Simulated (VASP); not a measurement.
# CrO2: structure and properties in VASP, part 6 of 12

What structure and properties does optB86b-vdW + U give CrO2, and how near are they to the measured ones? The start is a cell from a database of measured crystal structures.

VASP 6.6.1, plane waves and PAW; the level of theory is named at each step.

Still holding for the runs below: The k-mesh is coarse for a metal.

So far, gap on the k-mesh (eV): step 3 (magnetic start: antiferromagnetic within the cell) 0.326; step 6 (magnetic start: antiferromagnetic, q = (1/2, 1/2, 0)) 0.448.

### Step 8. Full relaxation (optB86b-vdW + U)

This step: optB86b-vdW, DFT+U (Cr d 4 eV), spin-polarised from a ferromagnetic start; plane waves and PAW (Cr_pv, O) (VASP 6.6.1).

System of this step: CrO2. The structure is tetragonal, space group P4_2/mnm (No. 136). The conventional cell has a = 4.421 Å, b = 4.421 Å, c = 2.917 Å, α = 90.00°, β = 90.00°, γ = 90.00°. Nearest to Cr lie 6 O at 1.88 to 1.92 Å. O has 3 Cr at 1.88 to 1.92 Å nearest. Farther neighbours and most contacts between anions are not listed.

Properties are meant for the cell that this level of theory prefers, so cell and atoms are relaxed first (ISIF = 3) until forces and stress are small; EDIFFG sets the threshold.

INCAR

```
SYSTEM = CrO2
PREC = Accurate
ENCUT = 520
EDIFF = 1E-06
NELM = 100
ISMEAR = 0
SIGMA = 0.05
LREAL = .FALSE.
ALGO = Normal
GGA = MK
AGGAC = 0
LUSE_VDW = .TRUE.
PARAM1 = 0.1234
PARAM2 = 1
LASPH = .TRUE.
NBANDS = 36
ISPIN = 2
MAGMOM = 2.37 2.37 -0.19 -0.19 -0.19 -0.19
LDAU = .TRUE.
LDAUTYPE = 2
LDAUL = 2 -1
LDAUU = 4 0
LDAUJ = 0 0
LDAUPRINT = 1
LMAXMIX = 4
LORBIT = 11
LWAVE = .FALSE.
LCHARG = .FALSE.
KPAR = 8
IBRION = 2
NSW = 60
ISIF = 3
EDIFFG = -0.01
```

POSCAR

```
CrO2
1.0
    4.4210000000      0.0000000000      0.0000000000
    0.0000000000      4.4210000000      0.0000000000
    0.0000000000      0.0000000000      2.9170000000
Cr O
2 4
Direct
    0.0000000000      0.0000000000      0.0000000000
    0.5000000000      0.5000000000      0.5000000000
    0.3010000000      0.3010000000      0.0000000000
    0.1990000000      0.8010000000      0.5000000000
    0.6990000000      0.6990000000      0.0000000000
    0.8010000000      0.1990000000      0.5000000000
```

KPOINTS

```
Automatic mesh
0
Gamma
5 5 8
0 0 0
```

The projector-augmented-wave data sets are Cr_pv and O (PBE family, release 64).

Command:

```sh
$ mpirun -np 8 vasp_std
```

Output:

```text
[... set-up lines as in an earlier step ...]
 entering main loop
       N       E                     dE             d eps       ncg     rms          rms(c)
DAV:   1     0.611540190661E+03    0.61154E+03   -0.25640E+04  4320   0.149E+03
DAV:   2     0.531684208657E+01   -0.60622E+03   -0.55857E+03  4568   0.457E+02
DAV:   3    -0.456572908793E+02   -0.50974E+02   -0.50058E+02  4692   0.145E+02
DAV:   4    -0.465691620159E+02   -0.91187E+00   -0.90817E+00  4932   0.201E+01
DAV:   5    -0.465895442212E+02   -0.20382E-01   -0.20314E-01  5644   0.276E+00    0.411E+01
DAV:   6    -0.370766883204E+02    0.95129E+01   -0.76266E+01  5164   0.850E+01    0.328E+01
DAV:   7    -0.328521904358E+02    0.42245E+01   -0.38794E+01  4884   0.683E+01    0.179E+01
DAV:   8    -0.323088036144E+02    0.54339E+00   -0.30724E+00  4676   0.138E+01    0.740E+00
DAV:   9    -0.321538712433E+02    0.15493E+00   -0.10039E+00  5284   0.122E+01    0.341E+00
DAV:  10    -0.321436075143E+02    0.10264E-01   -0.33276E-01  4744   0.518E+00    0.153E+00
DAV:  11    -0.321495502724E+02   -0.59428E-02   -0.21939E-02  4656   0.100E+00    0.791E-01
DAV:  12    -0.321502199804E+02   -0.66971E-03   -0.27114E-03  4856   0.452E-01    0.312E-01
DAV:  13    -0.321508001123E+02   -0.58013E-03   -0.12371E-03  4896   0.210E-01    0.169E-01
DAV:  14    -0.321509195395E+02   -0.11943E-03   -0.16948E-04  4724   0.931E-02    0.110E-01
DAV:  15    -0.321510586411E+02   -0.13910E-03   -0.34484E-04  5076   0.146E-01    0.440E-02
DAV:  16    -0.321510792740E+02   -0.20633E-04   -0.73067E-05  4624   0.521E-02    0.283E-02
DAV:  17    -0.321510818741E+02   -0.26001E-05   -0.26610E-05  4620   0.502E-02    0.124E-02
DAV:  18    -0.321510842601E+02   -0.23860E-05   -0.54418E-06  4172   0.164E-02    0.626E-03
DAV:  19    -0.321510843131E+02   -0.52984E-07   -0.84082E-07  2416   0.104E-02
   1 F= -.32151084E+02 E0= -.32150475E+02  d E =-.321511E+02  mag=     4.0000
 curvature:   0.00 expect dE= 0.000E+00 dE for cont linesearch  0.000E+00
 trial: gam= 0.00000 g(F)=  0.130E-02 g(S)=  0.166E+00 ort = 0.000E+00 (trialstep = 0.100E+01)
 search vector abs. value=  0.167E+00
 bond charge predicted
       N       E                     dE             d eps       ncg     rms          rms(c)
DAV:   1    -0.338602913858E+02   -0.17092E+01   -0.37122E+01  4324   0.572E+01    0.134E+01
DAV:   2    -0.329286918319E+02    0.93160E+00   -0.72931E+00  4492   0.339E+01    0.135E+01
DAV:   3    -0.321966704617E+02    0.73202E+00   -0.12043E+00  5160   0.139E+01    0.312E+00
DAV:   4    -0.321701309589E+02    0.26540E-01   -0.61955E-01  4412   0.384E+00    0.178E+00
DAV:   5    -0.321544321847E+02    0.15699E-01   -0.49250E-02  5248   0.238E+00    0.866E-01
DAV:   6    -0.321525633177E+02    0.18689E-02   -0.22142E-02  4632   0.107E+00    0.503E-01
DAV:   7    -0.321514162816E+02    0.11470E-02   -0.25150E-03  4968   0.349E-01    0.146E-01
DAV:   8    -0.321513773062E+02    0.38975E-04   -0.12696E-03  4464   0.188E-01    0.564E-02
DAV:   9    -0.321513720904E+02    0.52158E-05   -0.45520E-05  4828   0.673E-02    0.223E-02
DAV:  10    -0.321513724459E+02   -0.35556E-06   -0.11915E-05  4556   0.234E-02    0.103E-02
DAV:  11    -0.321513751581E+02   -0.27121E-05   -0.11729E-06  2428   0.831E-03    0.389E-03
DAV:  12    -0.321513748526E+02    0.30548E-06   -0.29136E-07  2248   0.370E-03
   2 F= -.32151375E+02 E0= -.32150702E+02  d E =-.290539E-03  mag=     4.0000
[...]
3 F= -.32191134E+02 E0= -.32190510E+02  d E =-.400496E-01  mag=     4.0000
[...]
4 F= -.32191125E+02 E0= -.32190503E+02  d E =-.400411E-01  mag=     4.0000
[...]
5 F= -.32192134E+02 E0= -.32191527E+02  d E =-.100848E-02  mag=     4.0000
[...]
6 F= -.32192339E+02 E0= -.32191742E+02  d E =-.121383E-02  mag=     4.0000
[...]
7 F= -.32192341E+02 E0= -.32191745E+02  d E =-.121594E-02  mag=     4.0000
[...]
8 F= -.32192336E+02 E0= -.32191742E+02  d E =-.121018E-02  mag=     4.0000
 curvature:  -1.57 expect dE=-0.816E-04 dE for cont linesearch -0.383E-05
 ZBRENT: bracketing found
 ZBRENT: interpolating
 opt :   1.5619  next Energy=   -32.192342 (dE=-0.122E-02)
 bond charge predicted
       N       E                     dE             d eps       ncg     rms          rms(c)
DAV:   1    -0.321923501692E+02   -0.14268E-04   -0.11586E-03  4340   0.221E-01    0.381E-02
DAV:   2    -0.321923421199E+02    0.80493E-05   -0.21553E-05  4660   0.404E-02    0.254E-02
DAV:   3    -0.321923412516E+02    0.86825E-06   -0.29045E-06  3796   0.188E-02
   9 F= -.32192341E+02 E0= -.32191745E+02  d E =-.121587E-02  mag=     4.0000
 curvature:  -0.28 expect dE=-0.216E-04 dE for cont linesearch -0.465E-05
 trial: gam= 0.00000 g(F)=  0.145E-04 g(S)=  0.635E-04 ort =-0.161E-03 (trialstep = 0.103E+01)
 search vector abs. value=  0.780E-04
 reached required accuracy - stopping structural energy minimisation
```

Run time: 4.3 min. Hardware: 8 MPI ranks of Intel Xeon 6975P-C (Granite Rapids), shared host; peak memory 3.8 GiB.

From OUTCAR (step 8):

```text
   k-points           NKPTS =     30   k-points in BZ     NKDIM =     30   number of bands    NBANDS=     36

   NELECT =      48.0000    total number of electrons

atom =   1  type =  1  l = 2

 onsite density matrix

spin component  1

  0.6006  0.0000  0.2449  0.0000  0.0000
  0.0000  0.6340  0.0000  0.2485  0.0000
  0.2449  0.0000  0.7821  0.0000 -0.0000
  0.0000  0.2485  0.0000  0.6340  0.0000
  0.0000  0.0000 -0.0000  0.0000  0.5164

spin component  2

  0.2247  0.0000 -0.1096  0.0000 -0.0000
  0.0000  0.1779  0.0000 -0.0996  0.0000
 -0.1096  0.0000  0.1273  0.0000 -0.0000
  0.0000 -0.0996  0.0000  0.1779  0.0000
 -0.0000  0.0000 -0.0000  0.0000  0.0942

 occupancies and eigenvectors

  o =  0.0560  v =  0.0000  0.0000  0.0000  0.0000  0.0000 -0.5450 -0.0000 -0.8385  0.0000 -0.0000      0.0000  0.0000  0.0000  0.0000  0.0000  0.0000  0.0000  0.0000  0.0000  0.0000
  o =  0.0783  v =  0.0000  0.0000  0.0000  0.0000  0.0000  0.0000 -0.7071  0.0000 -0.7071 -0.0000      0.0000  0.0000  0.0000  0.0000  0.0000  0.0000  0.0000  0.0000  0.0000  0.0000
  o =  0.0942  v =  0.0000  0.0000  0.0000  0.0000  0.0000 -0.0000  0.0000 -0.0000  0.0000  1.0000      0.0000  0.0000  0.0000  0.0000  0.0000  0.0000  0.0000  0.0000  0.0000  0.0000
  o =  0.2775  v =  0.0000  0.0000  0.0000  0.0000  0.0000  0.0000 -0.7071  0.0000  0.7071 -0.0000      0.0000  0.0000  0.0000  0.0000  0.0000  0.0000  0.0000  0.0000  0.0000  0.0000
  o =  0.2960  v =  0.0000  0.0000  0.0000  0.0000  0.0000 -0.8385 -0.0000  0.5450  0.0000 -0.0000      0.0000  0.0000  0.0000  0.0000  0.0000  0.0000  0.0000  0.0000  0.0000  0.0000
  o =  0.3855  v =  0.0000 -0.7071 -0.0000  0.7071 -0.0000  0.0000  0.0000  0.0000  0.0000  0.0000      0.0000  0.0000  0.0000  0.0000  0.0000  0.0000  0.0000  0.0000  0.0000  0.0000
  o =  0.4301  v = -0.8208 -0.0000  0.5712  0.0000  0.0000  0.0000  0.0000  0.0000  0.0000  0.0000      0.0000  0.0000  0.0000  0.0000  0.0000  0.0000  0.0000  0.0000  0.0000  0.0000
  o =  0.5164  v =  0.0000 -0.0000 -0.0000  0.0000  1.0000  0.0000  0.0000  0.0000  0.0000  0.0000      0.0000  0.0000  0.0000  0.0000  0.0000  0.0000  0.0000  0.0000  0.0000  0.0000
  o =  0.8825  v = -0.0000 -0.7071 -0.0000 -0.7071 -0.0000  0.0000  0.0000  0.0000  0.0000  0.0000      0.0000  0.0000  0.0000  0.0000  0.0000  0.0000  0.0000  0.0000  0.0000  0.0000
  o =  0.9525  v = -0.5712  0.0000 -0.8208  0.0000  0.0000  0.0000  0.0000  0.0000  0.0000  0.0000      0.0000  0.0000  0.0000  0.0000  0.0000  0.0000  0.0000  0.0000  0.0000  0.0000

atom =   2  type =  1  l = 2

 onsite density matrix

spin component  1

  0.6006  0.0000 -0.2449  0.0000 -0.0000
  0.0000  0.6340  0.0000 -0.2485  0.0000
 -0.2449  0.0000  0.7821  0.0000 -0.0000
  0.0000 -0.2485  0.0000  0.6340  0.0000
 -0.0000  0.0000 -0.0000  0.0000  0.5164

spin component  2

  0.2247  0.0000  0.1096  0.0000 -0.0000
  0.0000  0.1779  0.0000  0.0996  0.0000
  0.1096  0.0000  0.1273  0.0000 -0.0000
  0.0000  0.0996  0.0000  0.1779  0.0000
 -0.0000  0.0000 -0.0000  0.0000  0.0942

 occupancies and eigenvectors

  o =  0.0560  v =  0.0000  0.0000  0.0000  0.0000  0.0000 -0.5450  0.0000  0.8385  0.0000  0.0000      0.0000  0.0000  0.0000  0.0000  0.0000  0.0000  0.0000  0.0000  0.0000  0.0000
  o =  0.0783  v =  0.0000  0.0000  0.0000  0.0000  0.0000  0.0000  0.7071  0.0000 -0.7071  0.0000      0.0000  0.0000  0.0000  0.0000  0.0000  0.0000  0.0000  0.0000  0.0000  0.0000
  o =  0.0942  v =  0.0000  0.0000  0.0000  0.0000  0.0000 -0.0000 -0.0000  0.0000  0.0000 -1.0000      0.0000  0.0000  0.0000  0.0000  0.0000  0.0000  0.0000  0.0000  0.0000  0.0000
  o =  0.2775  v =  0.0000  0.0000  0.0000  0.0000  0.0000  0.0000 -0.7071  0.0000 -0.7071 -0.0000      0.0000  0.0000  0.0000  0.0000  0.0000  0.0000  0.0000  0.0000  0.0000  0.0000
  o =  0.2960  v =  0.0000  0.0000  0.0000  0.0000  0.0000 -0.8385  0.0000 -0.5450  0.0000  0.0000      0.0000  0.0000  0.0000  0.0000  0.0000  0.0000  0.0000  0.0000  0.0000  0.0000
  o =  0.3855  v =  0.0000  0.7071  0.0000  0.7071  0.0000  0.0000  0.0000  0.0000  0.0000  0.0000      0.0000  0.0000  0.0000  0.0000  0.0000  0.0000  0.0000  0.0000  0.0000  0.0000
  o =  0.4301  v = -0.8208  0.0000 -0.5712  0.0000 -0.0000  0.0000  0.0000  0.0000  0.0000  0.0000      0.0000  0.0000  0.0000  0.0000  0.0000  0.0000  0.0000  0.0000  0.0000  0.0000
  o =  0.5164  v =  0.0000  0.0000 -0.0000  0.0000  1.0000  0.0000  0.0000  0.0000  0.0000  0.0000      0.0000  0.0000  0.0000  0.0000  0.0000  0.0000  0.0000  0.0000  0.0000  0.0000
  o =  0.8825  v =  0.0000  0.7071  0.0000 -0.7071  0.0000  0.0000  0.0000  0.0000  0.0000  0.0000      0.0000  0.0000  0.0000  0.0000  0.0000  0.0000  0.0000  0.0000  0.0000  0.0000
  o =  0.9525  v = -0.5712  0.0000  0.8208  0.0000  0.0000  0.0000  0.0000  0.0000  0.0000  0.0000      0.0000  0.0000  0.0000  0.0000  0.0000  0.0000  0.0000  0.0000  0.0000  0.0000

 E-fermi :   4.7839

 spin component 1
 k-point     1 :       0.0000    0.0000    0.0000
  band No.  band energies     occupation
    ...
     22       2.6742      1.00000
     23       3.6538      1.00000
     24       3.7819      1.00000
     25       4.2923      1.00000
     26       4.2923      1.00000
     27       4.8637      0.01200
     28       6.1319      0.00000
     29       6.2457      0.00000
     30       8.8259      0.00000
     31       8.8259      0.00000
    ...

 k-point     2 :       0.2000    0.0000    0.0000
  band No.  band energies     occupation
    ...
     23       3.2076      1.00000
     24       3.9857      1.00000
     25       4.0087      1.00000
     26       4.4645      1.00000
     27       4.7458      0.85915
     28       5.9760      0.00000
     29       6.8750      0.00000
     30       8.7307      0.00000
     31       8.7618      0.00000
     32       9.3685      0.00000
    ...

Total vdW correction in eV:      8.6824828

  Total        0.0580781      0.0580781      0.0339542      0.0000000      0.0000000      0.0000000
  in kB        1.5859934      1.5859934      0.9272180      0.0000000      0.0000000      0.0000000
  external PRESSURE =       1.3664016 kB  Pullay stress =       0.0000000 kB

 POSITION                                       TOTAL-FORCE (eV/Angst)
 -----------------------------------------------------------------------------------
      0.00000      0.00000      0.00000        -0.000000     -0.000000     -0.000000
      2.22341      2.22341      1.48352        -0.000000     -0.000000     -0.000000
      1.33971      1.33971      0.00000        -0.006125     -0.006125      0.000000
      0.88370      3.56312      1.48352         0.006125     -0.006125     -0.000000
      3.10711      3.10711      0.00000         0.006125      0.006125     -0.000000
      3.56312      0.88370      1.48352        -0.006125      0.006125     -0.000000
 -----------------------------------------------------------------------------------
    total drift:                                0.000000      0.000000      0.000000

  FREE ENERGIE OF THE ION-ELECTRON SYSTEM (eV)
  ---------------------------------------------------
  free  energy   TOTEN  =       -32.1923412516 eV

  energy  without entropy=      -32.1911480926  energy(sigma->0) =      -32.19174467

Total vdW correction in eV:      8.6824508

 reached required accuracy - stopping structural energy minimisation

 magnetization (x)
# of ion       s       p       d       tot
------------------------------------------
    1        0.019   0.033   2.361   2.414
    2        0.019   0.033   2.361   2.414
    3       -0.006  -0.202   0.000  -0.208
    4       -0.006  -0.202   0.000  -0.208
    5       -0.006  -0.202   0.000  -0.208
    6       -0.006  -0.202   0.000  -0.208
--------------------------------------------------
tot          0.013  -0.740   4.723   3.996

[... 7 parts as in an earlier step ...]

[... 14 further parts left out ...]
```

CONTCAR:

```
CrO2
   1.00000000000000
     4.4468195504331316   -0.0000000000000000    0.0000000000000000
    -0.0000000000000000    4.4468195504331316    0.0000000000000000
     0.0000000000000000    0.0000000000000000    2.9670365430706727
  Cr              O
     2     4
Direct
     0.0000000000000000    0.0000000000000000    0.0000000000000000
     0.5000000000000000    0.5000000000000000    0.5000000000000000
     0.3012741295842064    0.3012741295842064    0.0000000000000000
     0.1987258704157937    0.8012741295842063    0.5000000000000000
     0.6987258704157937    0.6987258704157937    0.0000000000000000
     0.8012741295842063    0.1987258704157937    0.5000000000000000
```

The magnetic order is the lowest of the few collinear ones that converged above; longer or canted patterns were not tried. With U or an open f shell each start may have settled in an orbital state of its own, so the order itself isn't shown. The run keeps the 16 symmetry operations of its start, so it cannot find a distortion of lower symmetry.

Relaxation path:

```
step  energy less that of the first step (eV)  largest force (eV/Å)  pressure (GPa)  volume (Å³)
   1                                   0.0000                0.0821            7.12        57.01
   2                                  -0.0003                0.1537           -6.49        60.57
   3                                  -0.0401                0.0500           -0.15        58.75
   4                                  -0.0400                0.0478            0.05        58.71
   5                                  -0.0411                0.0149            0.07        58.69
   6                                  -0.0413                0.0063            0.10        58.67
   7                                  -0.0413                0.0090            0.11        58.67
   8                                  -0.0413                0.0128            0.07        58.67
   9                                  -0.0413                0.0087            0.14        58.67
```

```csv
"conventional cell, symmetrised",before,after,change
a (Å),4.421,4.447,+0.6 %
b (Å),4.421,4.447,+0.6 %
c (Å),2.917,2.967,+1.7 %
volume (Å³/atom),9.50,9.78,+2.9 %
```

The relaxed structure:

```cif
data_structure
_symmetry_space_group_name_H-M 'P 1'
_symmetry_Int_Tables_number 1
_cell_length_a 4.4468
_cell_length_b 4.4468
_cell_length_c 2.9670
_cell_angle_alpha 90.000
_cell_angle_beta 90.000
_cell_angle_gamma 90.000
_cell_volume 58.67
loop_
_atom_site_label
_atom_site_type_symbol
_atom_site_fract_x
_atom_site_fract_y
_atom_site_fract_z
_atom_site_occupancy
Cr1 Cr 0.00000 0.00000 0.00000 1
Cr2 Cr 0.50000 0.50000 0.50000 1
O3 O 0.30127 0.30127 0.00000 1
O4 O 0.19873 0.80127 0.50000 1
O5 O 0.69873 0.69873 0.00000 1
O6 O 0.80127 0.19873 0.50000 1
```

This step gave:

```yaml
electrons: 48
bands: 36
irreducible_k_points: 30
symmetry_operations: 16
free_energy_toten: -32.19 eV
energy_at_zero_smearing: -32.19 eV
fermi_energy: 4.784 eV
pressure: 0.1366 GPa
metallic_judged_on_the_points_sampled: yes
scf_cycles_over_all_ionic_steps: 73
```

Spin moment in the PAW sphere by atom:

```
atom  spin moment in the PAW sphere (μB)
 Cr1                                2.41
 Cr2                                2.41
  O3                               -0.21
  O4                               -0.21
  O5                               -0.21
  O6                               -0.21
```

It ends with a largest force of 0.009 eV/Å and a pressure of 0.14 GPa.

(Part 6 of 12 ends here.)

[Lines on the potential files, build, host, timing and source positions are cut from VASP's logs without a mark.]

[Logs are printed without paths, hosts, clocks, repeated set-up lines and the standing remarks that a program may print on its own settings, such as how far it seeks lower states.]

[Hosts, paths, dates, database ids (printed as entryN), source tags and the programs' standing remarks are cut or masked in the printed files.]

[A measured line is paired with the nearest computed mode of its activity, which favours agreement.]

[In band tables of VASP the shares of atoms and orbitals are scaled to a sum of 1 inside the atoms' spheres.]
